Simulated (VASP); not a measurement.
# ZnCdO2 (P3m1) in VASP: single point with LDA

Aim: the single point of ZnCdO2 with LDA.

All numbers are computed with VASP 6.6.1; they aren't measurements. Logs are shortened: lines on timing, memory, paths and dates and some standing lists are left out, and cuts for length are marked.

## (1) The crystal as given

It takes space group P3m1 (No. 156, trigonal). Conventional cell: a = 3.319 Å, b = 3.319 Å, c = 5.563 Å, α = 90.00°, β = 90.00°, γ = 120.00°. O (site symmetry 3m) has 3 Zn at 2.00 Å and 1 Cd at 2.16 Å as nearest neighbours. O (site symmetry 3m) has 1 Zn at 1.91 Å and 3 Cd at 2.13 Å as nearest neighbours. Zn (site symmetry 3m) has 4 O at 1.91 to 2.00 Å as nearest neighbours. Cd (site symmetry 3m) is surrounded by 4 O at 2.13 to 2.16 Å.

The cell was built by a generator and needn't be a form met in nature.

## (2) Single point, LDA

The input, INCAR:

```
SYSTEM = ZnCdO2
  PREC = Accurate
  ENCUT = 520
  EDIFF = 1E-6
  ISMEAR = 0
  SIGMA = 0.01
  LREAL = .False.
  LASPH = .True.
  NELM = 60
  ALGO = Normal
  ISIF = 2
  LWAVE = .False.
  LCHARG = .True.
  LELF = .True.
  LVHAR = .True.
  NBANDS = 46
```

The input, KPOINTS:

```
Automatic mesh
0
Gamma
  8 5 5
  0.5 0.5 0.5
```

The input, POSCAR:

```
ZnCdO2
1.0
    3.3185844021      0.0000000000      0.0000000000
    0.0000000000      5.7483665009      0.0000682282
    0.0000000000      0.0000632314      5.5630207064
O Zn Cd
4 2 2
Direct
    0.0000000000      0.3333463793      0.3992251158
    0.5000000000      0.8333463793      0.3992251158
    0.5000000000      0.1666538290      0.8444739087
    1.0000000000      0.6666538290      0.8444739087
    0.5000000000      0.1666709880      0.5012693181
    1.0000000000      0.6666709880      0.5012693181
    0.0000000000      0.3333288036      0.0110316575
    0.5000000000      0.8333288036      0.0110316575
```

Potentials or basis: VASP PAW LDA potentials, release 64 (O, Zn, Cd).

On the command line:

```console
$ cat potpaw_LDA.64/O/POTCAR potpaw_LDA.64/Zn/POTCAR potpaw_LDA.64/Cd/POTCAR > POTCAR
$ mpirun -np 1 vasp_std > vasp.out
```

OUTCAR:

```text
SYSTEM = ZnCdO2
   PREC = Accurate
   ENCUT = 520
   EDIFF = 1E-6
   ISMEAR = 0
   LREAL = .False.
   LASPH = .True.
   NELM = 60
   ISIF = 2

 ion  position               nearest neighbor table
   1  0.000  0.333  0.399-   5 2.00   5 2.00   6 2.00   7 2.16
   2  0.500  0.833  0.399-   6 2.00   6 2.00   5 2.00   8 2.16
   3  0.500  0.167  0.844-   5 1.91   8 2.13   7 2.13   7 2.13
   4  0.000  0.667  0.844-   6 1.91   7 2.13   8 2.13   8 2.13
   5  0.500  0.167  0.501-   3 1.91   1 2.00   1 2.00   2 2.00   7 3.33   7 3.33   8 3.33
   6  0.000  0.667  0.501-   4 1.91   2 2.00   2 2.00   1 2.00   8 3.33   8 3.33   7 3.33
   7  0.000  0.333  0.011-   4 2.13   3 2.13   3 2.13   1 2.16   8 3.32   8 3.32   8 3.32   8 3.32
                             5 3.33   5 3.33   6 3.33
   8  0.500  0.833  0.011-   3 2.13   4 2.13   4 2.13   2 2.16   7 3.32   7 3.32   7 3.32   7 3.32
                             6 3.33   6 3.33   5 3.33

  LATTYP: Found a simple monoclinic cell.
 ALAT       =     5.5630207068
 B/A-ratio  =     0.5965436005
 C/A-ratio  =     1.0333174734
 COS(beta)  =    -0.0000232355

  Lattice vectors:

 A1 = (   0.0000000000,   0.0000632314,   5.5630207064)
 A2 = (  -3.3185844021,   0.0000000000,   0.0000000000)
 A3 = (   0.0000000000,  -5.7483665009,  -0.0000682282)

Analysis of symmetry for initial positions (statically):
=====================================================================
 Subroutine PRICEL returns following result:

  LATTYP: Found a simple monoclinic cell.
 ALAT       =     3.3185844021
 B/A-ratio  =     1.6763234056
 C/A-ratio  =     2.6457715174
 COS(beta)  =    -0.9449039660

  Lattice vectors:

 A1 = (   3.3185844021,   0.0000000000,   0.0000000000)
 A2 = (   0.0000000000,   0.0000632314,   5.5630207064)
 A3 = (  -8.2964610053,  -2.8741832504,  -0.0000341141)

   2 primitive cells build up your supercell.

 Routine SETGRP: Setting up the symmetry group for a
 simple monoclinic supercell.

 Subroutine GETGRP returns: Found  2 space group operations
 (whereof  2 operations were pure point group operations)
 out of a pool of  4 trial point group operations.

The static configuration has the point symmetry C_1h.

Analysis of symmetry for dynamics (positions and initial velocities):
=====================================================================
 Subroutine PRICEL returns following result:

  LATTYP: Found a simple monoclinic cell.
 ALAT       =     3.3185844021
 B/A-ratio  =     1.6763234056
 C/A-ratio  =     2.6457715174
 COS(beta)  =    -0.9449039660

  Lattice vectors:

 A1 = (   3.3185844021,   0.0000000000,   0.0000000000)
 A2 = (   0.0000000000,   0.0000632314,   5.5630207064)
 A3 = (  -8.2964610053,  -2.8741832504,  -0.0000341141)

   2 primitive cells build up your supercell.

 Routine SETGRP: Setting up the symmetry group for a
 simple monoclinic supercell.

 Subroutine GETGRP returns: Found  2 space group operations
 (whereof  2 operations were pure point group operations)
 out of a pool of  4 trial point group operations.

The dynamic configuration has the point symmetry C_1h.

 Subroutine INISYM returns: Found  2 space group operations
 (whereof  2 operations are pure point group operations),
 and found     2 'primitive' translations

----------------------------------------------------------------------------------------

                                     Primitive cell

  volume of cell :      53.0613

  direct lattice vectors                    reciprocal lattice vectors
     3.318584402  0.000000000  0.000000000     0.301333303 -0.869812320  0.000009887
     0.000000000  0.000063231  5.563020706     0.000000000 -0.000002134  0.179758454
    -8.296461005 -2.874183250 -0.000034114     0.000000000 -0.347924928  0.000003955

  length of vectors
     3.318584402  5.563020707  8.780216089     0.920529864  0.179758454  0.347924928

  position of ions in fractional coordinates (direct lattice)
     0.333268104  0.399225116  0.333307241
     0.666730855  0.844473909  0.666692342
     0.666645060  0.501269318  0.666658024
     0.333355982  0.011031657  0.333342393

  ion indices of the primitive-cell ions
   primitive index   ion index
                 1           1
                 2           4
                 3           6
                 4           7

----------------------------------------------------------------------------------------

 KPOINTS: Automatic mesh

Automatic generation of k-mesh.
 Grid dimensions read from file:
 generate k-points for:    8    5    5

 Generating k-lattice:

  Cartesian coordinates                     Fractional coordinates (reciprocal lattice)
     0.037666663  0.000000000  0.000000000     0.125000000  0.000000000  0.000000000
     0.000000000  0.034792493 -0.000000395     0.000000000  0.200000000 -0.000000000
     0.000000000 -0.000000427  0.035951691     0.000000000  0.000000000  0.200000000

  Length of vectors
     0.037666663  0.034792493  0.035951691

  Shift w.r.t. Gamma in fractional coordinates (k-lattice)
     0.500000000  0.500000000  0.500000000

 Subroutine IBZKPT returns following result:
 ===========================================

 Found     52 irreducible k-points:

 Following reciprocal coordinates:
            Coordinates               Weight
  0.062500  0.100000  0.100000      4.000000
  0.187500  0.100000  0.100000      4.000000
  0.312500  0.100000  0.100000      4.000000
  0.437500  0.100000  0.100000      4.000000
  0.062500  0.300000  0.100000      4.000000
  0.187500  0.300000  0.100000      4.000000
[... 16 lines left out ...]
  0.312500  0.100000  0.300000      4.000000
  0.437500  0.100000  0.300000      4.000000
 [... further k-points ...]
   k-points           NKPTS =     52   k-points in BZ     NKDIM =     52   number of bands    NBANDS=     46
   number of dos      NEDOS =    301   number of ions     NIONS =      8
   total plane-waves  NPLWV =  56448
   dimension x,y,z NGX =    28 NGY =   48 NGZ =   42
   dimension x,y,z NGXF=    56 NGYF=   96 NGZF=   84
   ions per type =               4   2   2
   NGX,Y,Z   is equivalent  to a cutoff of  14.03, 13.88, 12.55 a.u.
   NGXF,Y,Z  is equivalent  to a cutoff of  28.05, 27.76, 25.10 a.u.
 SYSTEM =  ZnCdO2
   PREC   = accura    normal or accurate (medium, high low for compatibility)
   ISTART =      0    job   : 0-new  1-cont  2-samecut
   ICHARG =      2    charge: 1-file 2-atom 10-const
   ISPIN  =      1    spin polarized calculation?
   LNONCOLLINEAR =      F non collinear calculations
   LSORBIT =      F    spin-orbit coupling
   LASPH  =      T    aspherical Exc in radial PAW
   ENCUT  =  520.0 eV  38.22 Ry    6.18 a.u.   6.17 10.69 10.34*2*pi/ulx,y,z
   NELM   =     60;   NELMIN=  2; NELMDL= -5     # of ELM steps
   EDIFF  = 0.1E-05   stopping-criterion for ELM
   LREAL  =      F    real-space projection
   EDIFFG = 0.1E-04   stopping-criterion for IOM
   NSW    =      0    number of steps for IOM
   IBRION =     -1    ionic relax: 0-MD 1-quasi-New 2-CG
   NFREE  =      0    steps in history (QN), initial steepest desc. (CG)
   ISIF   =      2    stress and relaxation
   ISYM   =      2    0-nonsym 1-usesym 2-fastsym
   POTIM  = 0.5000    time-step for ionic-motion
   TEBEG  =    0.0;   TEEND  =   0.0 temperature during run
   PSTRESS=    0.0 pullay stress
   NELECT =      72.0000    total number of electrons
   NUPDOWN=      -1.0000    fix difference up-down
   EMIN   =  10.00;   EMAX   =-10.00  energy-range for DOS
   EFERMI =   0.00;   METHOD = LEGACY
   ISMEAR =     0;   SIGMA  =   0.01  broadening in eV -4-tet -1-fermi 0-gaus
   EFERMI_NEDOS =   21; number of points for ismear=-14 and -15
   IALGO  =     38    algorithm
   IMIX   =      4    mixing-type and parameters
     AMIX     =   0.40;   BMIX     =  1.00
     AMIX_MAG =   1.60;   BMIX_MAG =  1.00
  volume/ion in A,a.u.               =      13.27        89.52
  Fermi-wavevector in a.u.,A,eV,Ry     =   1.438521  2.718411 28.155133  2.069344
  Thomas-Fermi vector in A             =   2.557479
   LORBIT       =      0    0 simple, 1 ext, 2 COOP (PROOUT), +10 PAW based schemes
   GGA     = CA    functional components
   LHFCALC =     F    Hartree Fock is set to
   AEXX    =    0.0000 exact exchange contribution
   IVDW    =     0    specifies the selected vdW correction
   LEPSILON=     F    determine dielectric tensor
   LRPA    =     F    only Hartree local field effects (RPA)
 non-spin polarized calculation
 Gauss-broadening in eV      SIGMA  =   0.01
  energy-cutoff  :      520.00
  volume of cell :      106.12
 maximum number of plane-waves:      2876
 NGX is ok and might be reduce to    28
   NGX = 13   NGY = 21   NGZ = 21

 number of electron      72.0000025 magnetization

 Free energy of the ion-electron system (eV)
  ---------------------------------------------------
  ext. energy  EPLUGINS =         0.00000000
  ---------------------------------------------------
  free energy    TOTEN  =       -39.12266134 eV

  energy without entropy =      -39.12266134  energy(sigma->0) =      -39.12266134

 E-fermi :   0.9747     XC(G=0): -11.3787

 val. band max:        0.9285174635   @ k =   0.0625  -0.1000   0.1000
 cond. band min:       1.7240351415   @ k =   0.0625  -0.1000   0.1000
 fundamental gap:      0.7955176780
 Fermi energy:         0.9747036029

 k-point     1 :       0.0625    0.1000    0.1000
  band No.  band energies     occupation
      1     -16.5820      2.00000
      2     -16.0625      2.00000
      3     -15.9695      2.00000
      4     -15.8373      2.00000
      5      -6.2916      2.00000
      6      -6.2868      2.00000
[... 38 lines left out ...]
     45      12.5259      0.00000
     46      12.8632      0.00000

 k-point     2 :       0.1875    0.1000    0.1000
  band No.  band energies     occupation
      1     -16.4791      2.00000
      2     -16.0182      2.00000
      3     -15.9304      2.00000
      4     -15.8387      2.00000
      5      -6.2923      2.00000
      6      -6.2210      2.00000
[... 38 lines left out ...]
     45      11.4238      0.00000
     46      11.9384      0.00000

 k-point     3 :       0.3125    0.1000    0.1000
  band No.  band energies     occupation
      1     -16.3091      2.00000
      2     -15.9685      2.00000
      3     -15.8764      2.00000
      4     -15.8474      2.00000
      5      -6.2462      2.00000
      6      -6.2447      2.00000
[... 38 lines left out ...]
     45      10.7547      0.00000
     46      11.5875      0.00000

 k-point     4 :       0.4375    0.1000    0.1000
  band No.  band energies     occupation
      1     -16.1300      2.00000
      2     -15.9999      2.00000
      3     -15.8408      2.00000
      4     -15.8405      2.00000
      5      -6.2293      2.00000
      6      -6.2020      2.00000
[... 920 lines left out ...]
     45      11.4194      0.00000
     46      11.4317      0.00000

 k-point    23 :       0.3125    0.1000    0.3000
  band No.  band energies     occupation
      1     -16.2556      2.00000
      2     -15.9572      2.00000
      3     -15.9243      2.00000
      4     -15.8488      2.00000
      5      -6.3027      2.00000
      6      -6.2434      2.00000
[... 38 lines left out ...]
     45      10.3257      0.00000
     46      10.7969      0.00000

 k-point    24 :       0.4375    0.1000    0.3000
  band No.  band energies     occupation
      1     -16.0945      2.00000
      2     -15.9822      2.00000
      3     -15.8677      2.00000
      4     -15.8487      2.00000
      5      -6.2521      2.00000
      6      -6.2399      2.00000
[... 38 lines left out ...]
     45       9.8426      0.00000
     46      11.0138      0.00000

 [... further k-points ...]

------------------------ aborting loop because EDIFF is reached ----------------------------------------

  FORCE on cell =-STRESS in cart. coord.  units (eV):
  Direction    XX          YY          ZZ          XY          YZ          ZX
  --------------------------------------------------------------------------------------
  -------------------------------------------------------------------------------------
  Total        1.0851009      1.0853090      1.2344802      0.0000000     -0.0000383      0.0000000
  in kB       16.3822177     16.3853596     18.6374591      0.0000000     -0.0005786      0.0000000
  external PRESSURE =      17.1350122 kB  Pullay stress =       0.0000000 kB

 VOLUME and BASIS-vectors are now :
 -----------------------------------------------------------------------------
  energy-cutoff  :      520.00
  volume of cell :      106.12
      direct lattice vectors                 reciprocal lattice vectors
     3.318584402  0.000000000  0.000000000     0.301333303  0.000000000  0.000000000
     0.000000000  5.748366501  0.000068228     0.000000000  0.173962464 -0.000001977
     0.000000000  0.000063231  5.563020706     0.000000000 -0.000002134  0.179758454

 POSITION                                       TOTAL-FORCE (eV/Angst)
 -----------------------------------------------------------------------------------
      0.00000      1.91622      2.22092         0.000000      0.000041      0.055000
      1.65929      4.79041      2.22095         0.000000      0.000041      0.055000
      1.65929      0.95804      4.69784        -0.000000      0.000013     -0.085648
      0.00000      3.83222      4.69787         0.000000      0.000013     -0.085648
      1.65929      0.95812      2.78858        -0.000000     -0.000043     -0.022921
      0.00000      3.83230      2.78862         0.000000     -0.000043     -0.022921
      0.00000      1.91610      0.06139         0.000000     -0.000011      0.053569
      1.65929      4.79028      0.06143         0.000000     -0.000011      0.053569
 -----------------------------------------------------------------------------------
    total drift:                                0.000000      0.000013     -0.000661

  FREE ENERGIE OF THE ION-ELECTRON SYSTEM (eV)
  ---------------------------------------------------
  free  energy   TOTEN  =       -39.1226613435 eV

  energy  without entropy=      -39.1226613435  energy(sigma->0) =      -39.12266134
```

It took 2.3 min on 1 thread of Intel Xeon 6975P-C (Granite Rapids), shared host; peak memory 0.33 GiB.

Results:

* Free energy: -39.1227 eV
* Pressure: 1.7 GPa
* Largest force: 0.086 eV/Å
* Band gap on the k mesh: 0.80 eV

Forces on the atoms (eV/Å):
```
O    0.000  0.000  0.055
O    0.000  0.000  0.055
O    0.000  0.000 -0.086
O    0.000  0.000 -0.086
Zn   0.000  0.000 -0.023
Zn   0.000  0.000 -0.023
Cd   0.000  0.000  0.054
Cd   0.000  0.000  0.054
```

Stress tensor (GPa, compression positive):
```
1.64 0.00 0.00
0.00 1.64 0.00
0.00 0.00 1.86
```

A k mesh can miss the band edges. As with any semilocal functional, this LDA gap is likely too small.
